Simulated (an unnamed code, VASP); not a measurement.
# Cross-check of MoS2 between VASP and the unnamed code, part 2 of 2

One calculation is typed for both programs; each brings its own data sets. How far apart do they land? The cell is taken from a series of runs on this material, whose earlier steps may have relaxed, scaled, displaced or heated it; both programs get it as it stands.

VASP 6.6.1 and the unnamed code.

So far: Starting point; VASP: zone-centre phonons, PBEsol, pair 1.

## (3) the unnamed code: zone-centre phonons, PBEsol, pair 1

Level of this step: the unnamed code beside VASP: Kohn-Sham DFT, plane waves, PBEsol (unnamed code).

The unnamed code runs on its PAW soft_1 files.

The same cell, functional, mesh and smearing now go to the unnamed code, which takes its cutoff from its data sets.

input.yaml reads:

```yaml
crystal:
  lattice:
    - [3.112039593, 0.0, 0.0]
    - [-1.5560197965, 2.7759585056, 0.0]
    - [0.0, 0.0, 29.504]
  atoms:
    - { symbol: Mo, position: [0.0, 0.0, 0.3389370933] }
    - { symbol: S, position: [0.3299179807, 0.6598359614, 0.3924751757] }
    - { symbol: S, position: [0.6700820193, 0.3401640386, 0.2853990109] }
  periodic: [true, true, false]
kpoints:
  mp_grid: { grid: [15, 15, 1] }
hamiltonian:
  xc: pbesol
  pseudopotentials: { kind: paw, paw: { folder: soft_1 }, xc_functional: pbe }
scf:
  occupations: { method: methfessel_paxton, width: 0.2 }
output:
  eigenvalues: true
phonons:
  method: dfpt
```

The run is started by

```
$ dft run input.yaml --threads 4 --pin off --max-ram 16384MiB --backend cpu --events-out ev --progress --plain --runs-dir out
```

Numbers of over 12 decimals in the logs are rounded to 6 here.

What it wrote:

```text
Warning: crystal.symmetry: narrowed to the stabiliser of the run's FFT grids — unitary ops 4 → 2. A phonons.method: dfpt run fills in the rows of the dynamical matrix that it does not solve by its symmetry operations, which is exact only for operations that map its FFT grids onto themselves: filled in by any other, the frequencies could depend on the order in which like atoms are typed, or, by more than the grids' own error, on where the crystal sits among the grids' points. Excluded: 2 operations. The run can therefore solve more perturbations, solve them on more k-points, or both, and cost more. [rest of the remark cut]
Engine: dft, aarch64-unknown-linux-gnu
Pseudopotentials: kind: paw
Pseudopotential: Mo, paw, valence charge 14, recommended cutoff 420 eV (normal), soft_1/Mo.paw
Pseudopotential: S, paw, valence charge 6, recommended cutoff 420 eV (normal), soft_1/S.paw
Functional definition: PBEsol
  exchange = pbesol_x
  correlation = pbesol_c
Crystal: 3 atoms, lattice volume = 254.882 Å³
Basis set: ecut = 420 eV, 4979 PW (Γ), exchange–correlation on 48×48×400 points (8 copies of the dense FFT grid, shifted against one another)
Bands: 17, of which v1, the nominal top of the filled ones, is band 13 counted from 1 (12 counted from 0)
Symmetry: 4 space group operations
k-points: 64 of 225 (irreducible under 2 space group operations, time reversal used)
Non-local potential: Mo, projectors of the file, l = 0: 3, l = 1: 2, l = 2: 2, l = 3: 1
Non-local potential: S, projectors of the file, l = 0: 2, l = 1: 2, l = 2: 1
PAW form: soft (Blöchl's): semilocal exchange-correlation on the pseudo side does not see the compensation charge
PAW frozen core: Mo, regenerated for the run's functional, and the local potential with it (the file was generated under x = pbe(κ = 0.804, μ = 0.219515), c = pbe(β = 0.066725))
PAW frozen core: S, regenerated for the run's functional, and the local potential with it (the file was generated under x = pbe(κ = 0.804, μ = 0.219515), c = pbe(β = 0.066725))
PAW one-centre angular grid: Mo, 590 points (default); XC on 64 Gauss nodes
PAW one-centre angular grid: S, 110 points (default); XC on 64 Gauss nodes
Initial density: superposition of atomic densities (neutral atoms: chi_scale 0, normalization atom)
Initial wavefunctions: pseudopotential atomic-orbital guess
Functional: x = pbesol(κ = 0.804, μ = 0.123457), c = pbesol(β = 0.046)
SCF iter   1: F=—  HF=-6670.855176 eV  |F-HF|=—  |Δ(HF+E_count)|=         —  Δρ=4.10e-2  dr2=7.00e0  ethr=3.10e-3  ⟨swp⟩=16.2  Hψ=11859  notcnv=0
preconditioner: auto → LDOS  [metal: Δε(μ)=0.014 eV  Ē_g=8.792 eV  σ=0.200 eV  W_gap=0.06  n_scr=16 (ndim 8)  ℏωp=9.9 eV  f_vac=0.755  D(μ)=1.26/eV (n_scr^D=8)  β→1.0]
SCF iter   2: F=—  HF=-6669.825522 eV  |F-HF|=—  |Δ(HF+E_count)|=    1.03e0  S|Δr|=    0.00e0  Δρ=2.80e-2  dr2=2.45e0  ethr=3.10e-3  ⟨swp⟩=4.8  Hψ=3943  notcnv=0
SCF iter   3: F=—  HF=-6669.324886 eV  |F-HF|=—  |Δ(HF+E_count)|=   5.01e-1  S|Δr|=    0.00e0  Δρ=6.18e-3  dr2=1.63e-1  ethr=3.10e-3  ⟨swp⟩=3.2  Hψ=3131  notcnv=0
SCF iter   4: F=—  HF=-6669.299030 eV  |F-HF|=—  |Δ(HF+E_count)|=   2.59e-2  S|Δr|=    0.00e0  Δρ=8.62e-4  dr2=2.50e-3  ethr=6.26e-4  ⟨swp⟩=3.1  Hψ=2286  notcnv=0
SCF iter   5: F=—  HF=-6669.298831 eV  |F-HF|=—  |Δ(HF+E_count)|=   1.99e-4  S|Δr|=    0.00e0  Δρ=3.12e-4  dr2=1.44e-4  ethr=9.62e-6  ⟨swp⟩=3.7  Hψ=2770  notcnv=0
SCF iter   6: F=—  HF=-6669.298887 eV  |F-HF|=—  |Δ(HF+E_count)|=   5.61e-5  S|Δr|=    0.00e0  Δρ=7.69e-5  dr2=9.23e-6  ethr=5.55e-7  ⟨swp⟩=3.6  Hψ=2720  notcnv=0
SCF iter   7: F=—  HF=-6669.298899 eV  |F-HF|=—  |Δ(HF+E_count)|=   1.20e-5  S|Δr|=    0.00e0  Δρ=1.42e-5  dr2=2.68e-7  ethr=3.55e-8  ⟨swp⟩=3.0  Hψ=2249  notcnv=0
SCF iter   8: F=—  HF=-6669.298773 eV  |F-HF|=—  |Δ(HF+E_count)|=   1.26e-4  S|Δr|=    0.00e0  Δρ=2.44e-6  dr2=1.72e-8  ethr=1.03e-9  ⟨swp⟩=3.7  Hψ=2700  notcnv=0
SCF iter   9: F=—  HF=-6669.298773 eV  |F-HF|=—  |Δ(HF+E_count)|=   2.18e-8  S|Δr|=    0.00e0  Δρ=4.06e-7  dr2=5.37e-10  ethr=6.63e-11  ⟨swp⟩=3.7  Hψ=2625  notcnv=0
SCF iter  10: F=—  HF=-6669.298773 eV  |F-HF|=—  |Δ(HF+E_count)|=   2.83e-9  S|Δr|=    0.00e0  Δρ=8.61e-8  dr2=1.43e-11  ethr=2.07e-12  ⟨swp⟩=3.4  Hψ=2430  notcnv=0
SCF iter  11: F=-6669.298773 eV  HF=-6669.298773 eV  |F-HF|=5.28e-11  |Δ(HF+E_count)|=   1.39e-9  S|Δr|=    0.00e0  Δρ=1.93e-8  dr2=8.12e-13  ethr=1.00e-12  ⟨swp⟩=15.2  Hψ=9768  notcnv=0
SCF 1 converged in 11 iterations: F = -6669.298773 eV  dr2 = 8.12e-13
  greatest PAW one-centre occupation: 0.999 electrons in one spin orbital (limit 2), on the Mo atom at site 0 (counted from 0), in its partial waves of l = 0
DFPT response loops at Γ: preconditioner auto → none (partly filled bands, converged f_vac=0.762); β = 0.50; Broyden in place of MSR1
SCF converged after 11 iterations
Stability not checked: this state was not tested for a lower state beside it, because cold or Methfessel-Paxton smearing, or corrected tetrahedra, fill the levels in a way that the test cannot read (fill_not_monotonic; see scf.lower_state_search)
Free energy (F): -6669.298773 eV
Harris-Foulkes:  -6669.298773 eV  (|F-HF|=5.28e-11)
Internal energy: -6669.296179 eV  (E = F + TS)
E sigma→0 (E₀):  -6669.298124 eV
Entropy (-TS):   -0.002594 eV (-0.865 meV/atom)
Fermi energy:    -5.084969 eV
--- Per-component energies (eV) ---
  E_band       = -577.280617
  E_kinetic    = 633.319037
  E_local      = -43816.216286  (includes V_loc(G=0)·N_el)
  E_nonlocal   = 219.323363
  E_hartree    = 21475.092106
  E_xc         = -351.012215
  E_vxc        = -384.074001  (∫ρ·V_xc dr)
  E_paw        = -4338.614425  (= ΣΔE_a)
  E_vpaw       = -179.817010  (= ΣTr[D̂ρ^β])
  E_aug_tail   = 0.000042  (compensation charges beyond the density's cutoff)
  E_ewald      = 19508.479001
  E_core_change = 0.333199  (= ΣΔE_core)
  E_smearing   = -0.002594  (= −TS)
  E_closure    = 0.000000  (closes the sum)
  Σ components = -6669.298773   (vs F -6669.298773, Δ=0.00e0)
--- Band table (eV; the first three rows and the last of 64) ---
  k-point 0: bands = [... 9 lower, -8.1541, -6.2432, -6.1013, -5.9135, -5.3824, -5.1418, -1.8774, -1.7848]
  k-point 1: bands = [... 9 lower, -7.9244, -6.6387, -6.1991, -6.1794, -5.1740, -4.8826, -2.1394, -1.8258]
  k-point 2: bands = [... 9 lower, -7.8254, -7.3519, -6.5744, -6.2892, -4.9176, -4.5092, -2.6045, -1.8997]
  k-point 63: bands = [... 9 lower, -9.2613, -9.0073, -8.0273, -5.4849, -4.9519, -3.2438, -2.9595, -0.9810]
--- Phonons (Γ-DFPT): 9 representative perturbations + reference, on 64 of 225 k-points (Σ response iterations 44) ---
  ASR residual: 1.970e-5 → 0.000e0 eV/Å²; symmetrization residual: 1.519e-5 eV/Å²
  The last average, over the group as it would stand without the narrowing to the FFT grids, took up to 1.980e-6 eV/Å² of the zone centre's force constants
  ASR residual per site (eV/Å²): 1.81e-5 1.83e-5 1.97e-5
  Γ frequencies (cm⁻¹): 0.00 0.00 0.00 200.87 237.21 259.88 261.50 357.04 402.73
  non-analytic LO–TO correction: not included (Born effective charges unavailable; polar crystals: no LO–TO splitting at Γ)
```

Wall time 72 s (4 threads of Arm Neoverse V2, shared host); peak memory 1.2 GiB.

## (4) Side by side

Known differences besides the potentials themselves: the unnamed code cuts the interaction across the vacuum, VASP repeats the sheet without a dipole correction; the cutoff is 420 eV in the unnamed code and 500 eV in VASP; the unnamed code makes its cores anew for this functional, VASP keeps those of its PBE data sets. Total energies have different zeros and are not compared.

Both answers:

| quantity | unnamed code | VASP | difference |
| --- | --- | --- | --- |
| optical mode 1 (cm⁻¹) | 200.9 | 202.6 | -0.85 % |
| optical mode 2 (cm⁻¹) | 237.2 | 238.1 | -0.36 % |
| optical mode 3 (cm⁻¹) | 259.9 | 261.4 | -0.57 % |
| optical mode 4 (cm⁻¹) | 261.5 | 261.8 | -0.12 % |
| optical mode 5 (cm⁻¹) | 357.0 | 357.5 | -0.11 % |
| optical mode 6 (cm⁻¹) | 402.7 | 403.5 | -0.19 % |

Modes are paired by rising frequency, not by their patterns, so a pair may set unlike modes beside each other; they are those without the splitting of longitudinal modes. Where the cell holds vacuum, a pressure given here is an average over it and none of the material.

## (5) the unnamed code: zone-centre phonons, PBEsol, pair 2

Second derivatives magnify differences that forces hide, and they need a tight electronic threshold.

The cell is taken from a series of runs on this material, whose earlier steps may have relaxed, scaled, displaced or heated it; both programs get it as it stands.

input.yaml, the sections that differ from step 3:

```yaml
crystal:
  lattice:
    - [3.2365211766, 0.0, 0.0]
    - [-1.6182605883, 2.6951053451, 0.0]
    - [0.0, 0.0, 29.504]
  atoms:
    - { symbol: Mo, position: [0.0, 0.0, 0.3389370933] }
    - { symbol: S, position: [0.3378578791, 0.6757157581, 0.3921755645] }
    - { symbol: S, position: [0.6621421209, 0.3242842419, 0.2856986221] }
  periodic: [true, true, false]
# kpoints, hamiltonian, scf, output, phonons: as in step 3
```

What it wrote:

```text
[...]
Crystal: 3 atoms, lattice volume = 257.356 Å³
Basis set: ecut = 420 eV, 5051 PW (Γ), exchange–correlation on 48×48×400 points (8 copies of the dense FFT grid, shifted against one another)
Bands: 17, of which v1, the nominal top of the filled ones, is band 13 counted from 1 (12 counted from 0)
Symmetry: 4 space group operations
[...]
k-point 2: bands = [... 9 lower, -7.5956, -7.1908, -7.0023, -6.0283, -4.9454, -4.8081, -2.5184, -2.0179]
  k-point 63: bands = [... 9 lower, -9.3761, -9.0610, -7.9558, -5.4120, -4.8572, -3.7153, -2.8648, -1.1322]
[...]
ASR residual: 7.757e-5 → 0.000e0 eV/Å²; symmetrization residual: 6.771e-6 eV/Å²
[...]
ASR residual per site (eV/Å²): 7.76e-5 5.26e-5 5.18e-5
  Γ frequencies (cm⁻¹): 0.00 0.00 0.00 193.90 236.16 258.27 262.60 357.26 402.28
[...]
[key lines of the parts left out:]
SCF converged after 10 iterations
Free energy (F): -6669.282636 eV
Fermi energy:    -5.092334 eV
```

It took 74 s on 4 threads of Arm Neoverse V2, shared host; peak memory 1.2 GiB.

## (6) VASP: zone-centre phonons, PBEsol, pair 2

The same cell, functional, mesh and smearing now go to VASP, with its own data sets.

INCAR reads:

```
SYSTEM = MoS2
PREC = Accurate
ENCUT = 500
EDIFF = 1E-08
NELM = 120
ISMEAR = 1
SIGMA = 0.2
LREAL = .FALSE.
ALGO = Normal
GGA = PS
NBANDS = 19
LASPH = .TRUE.
LORBIT = 11
LWAVE = .FALSE.
LCHARG = .FALSE.
ISIF = 2
IBRION = 8
GGA_COMPAT = .FALSE.
NELMDL = -8
KPAR = 2
```

POSCAR reads:

```
MoS2
1.0
    3.2365211766      0.0000000000      0.0000000000
   -1.6182605883      2.6951053451      0.0000000000
    0.0000000000      0.0000000000     29.5040000000
Mo S
1 2
Direct
    0.0000000000      0.0000000000      0.3389370933
    0.3378578790      0.6757157581      0.3921755645
    0.6621421210      0.3242842419      0.2856986221
```

KPOINTS reads:

```
Automatic mesh
0
Gamma
15 15 1
0 0 0
```

The projector-augmented-wave data sets are Mo_sv and S (PBE family, release 64).

The run is started by

```
$ mpirun -np 2 vasp_std
```

What it wrote:

```text
[banner, memory and clock lines left out]
running    2 mpi-ranks, on    1 nodes
[...]
[... a notice as in an earlier step ...]

 LDA part: xc-table for (Slater+PW92), standard interpolation
 POSCAR, INCAR and KPOINTS ok, starting setup
[...]
entering main loop
       N       E                     dE             d eps       ncg     rms          rms(c)
DAV:   1     0.145934836778E+03    0.14593E+03   -0.12759E+04  3448   0.100E+03
DAV:   2    -0.109268059259E+02   -0.15686E+03   -0.15437E+03  3425   0.214E+02
DAV:   3    -0.239394001118E+02   -0.13013E+02   -0.12866E+02  3293   0.562E+01
DAV:   4    -0.241359149162E+02   -0.19651E+00   -0.19427E+00  3281   0.735E+00
[...]
DAV:  28    -0.225318606502E+02   -0.37753E-07    0.49908E-10  1951   0.700E-05    0.495E-05
DAV:  29    -0.225318606764E+02   -0.26150E-07    0.53363E-10  1741   0.466E-05    0.136E-05
DAV:  30    -0.225318606800E+02   -0.36007E-08    0.63534E-10  1594   0.253E-05
   1 F= -.22531861E+02 E0= -.22531430E+02  d E =-.129118E-02
[...]
RMM:  14    -0.913804125656E-01    0.14701E-07    0.13016E-08  4303   0.189E-05    0.244E-06
RMM:  15    -0.913803980913E-01    0.14474E-07    0.12160E-08  4471   0.218E-05    0.105E-06
RMM:  16    -0.913804002439E-01   -0.21526E-08    0.13688E-08  3898   0.126E-05    0.753E-07
 first order change of Fermi-energy  -0.72133E-01
 force on displaced ion       2 direction 2 :   0.000  -6.055  -0.323
 Linear response progress:
  Degree of freedom:   6/  6
       N       E                     dE             d eps       ncg     rms          rms(c)
RMM:   1    -0.174279543018E+00   -0.17428E+00   -0.12466E-01  6100   0.187E+00
RMM:   2    -0.156781717350E+00    0.17498E-01   -0.14939E-02  4060   0.622E-01    0.348E-01
RMM:   3    -0.156977732262E+00   -0.19601E-03   -0.97476E-04  3914   0.175E-01    0.244E-01
RMM:   4    -0.157366494894E+00   -0.38876E-03   -0.65075E-04  3782   0.147E-01    0.830E-02
[...]
RMM:  12    -0.157171010301E+00   -0.91214E-07   -0.33398E-08  4459   0.580E-05    0.168E-05
RMM:  13    -0.157171129149E+00   -0.11885E-06   -0.32347E-08  4382   0.709E-05    0.204E-05
RMM:  14    -0.157171121680E+00    0.74689E-08   -0.39702E-08  4340   0.343E-05    0.104E-05
 first order change of Fermi-energy  -0.40892E+00
 force on displaced ion       2 direction 3 :  -0.000  -0.347 -13.242
 Linear response finished
```

From OUTCAR (step 6):

```text
  Total       -1.8813755      0.3090013     -0.0098183      0.0000000     -0.0003658      0.0000000
  in kB      -11.7125369      1.9236933     -0.0611241      0.0000000     -0.0022773      0.0000000
  external PRESSURE =      -3.2833226 kB  Pullay stress =       0.0000000 kB

 POSITION                                       TOTAL-FORCE (eV/Angst)
 -----------------------------------------------------------------------------------
      0.00000      0.00000     10.00000         0.000000      0.000000      0.000000
     -0.00000      1.82113     11.57075         0.000000     -0.000208      0.004283
      1.61826      0.87398      8.42925         0.000000      0.000208     -0.004283
 -----------------------------------------------------------------------------------
    total drift:                                0.000000     -0.000001      0.000001

[... 1 part as in an earlier step ...]

[... 1 further part left out ...]
```

## (7) Comparison

Both answers:

| quantity | unnamed code | VASP | difference |
| --- | --- | --- | --- |
| optical mode 1 (cm⁻¹) | 193.9 | 195.0 | -0.59 % |
| optical mode 2 (cm⁻¹) | 236.2 | 236.4 | -0.09 % |
| optical mode 3 (cm⁻¹) | 258.3 | 258.4 | -0.03 % |
| optical mode 4 (cm⁻¹) | 262.6 | 262.6 | +0.01 % |
| optical mode 5 (cm⁻¹) | 357.3 | 357.1 | +0.04 % |
| optical mode 6 (cm⁻¹) | 402.3 | 402.9 | -0.16 % |

Modes are paired by rising frequency, not by their patterns, so a pair may set unlike modes beside each other; they are those without the splitting of longitudinal modes. Where the cell holds vacuum, a pressure given here is an average over it and none of the material.

## (8) What came out

```yaml
r_m_s_difference_of_the_optical_zone_centre_modes_each_program_s_sorted_by_frequency_zone_centre_phonons_pbesol_pair_1: 1.1 cm⁻¹
difference_in_optical_mode_1_zone_centre_phonons_pbesol_pair_1: -0.8 %
r_m_s_difference_of_the_optical_zone_centre_modes_each_program_s_sorted_by_frequency_zone_centre_phonons_pbesol_pair_2: 0.55 cm⁻¹
difference_in_optical_mode_1_zone_centre_phonons_pbesol_pair_2: -0.6 %
```

What this shows: The r.m.s. difference of the optical zone-centre modes, each program's sorted by frequency is 1.1 cm⁻¹ (zone-centre phonons, PBEsol, pair 1). Among the rows given in per cent, the largest difference of the zone-centre phonons, PBEsol, pair 1 pair is in optical mode 1, -0.8 %. Among the rows given in per cent, the largest difference of the zone-centre phonons, PBEsol, pair 2 pair is in optical mode 1, -0.6 %. How closely two codes agree says nothing of how well the functional describes the real material.

[Lines on the potential files, build, host, timing and source positions are cut from VASP's logs without a mark.]

[Logs are printed without paths, hosts, clocks, repeated set-up lines and the standing remarks that a program may print on its own settings, such as how far it seeks lower states.]

[Hosts, paths, dates, database ids (printed as entryN), source tags and the programs' standing remarks are cut or masked in the printed files.]

[VASP runs that did not converge can be left out without a line of their own.]
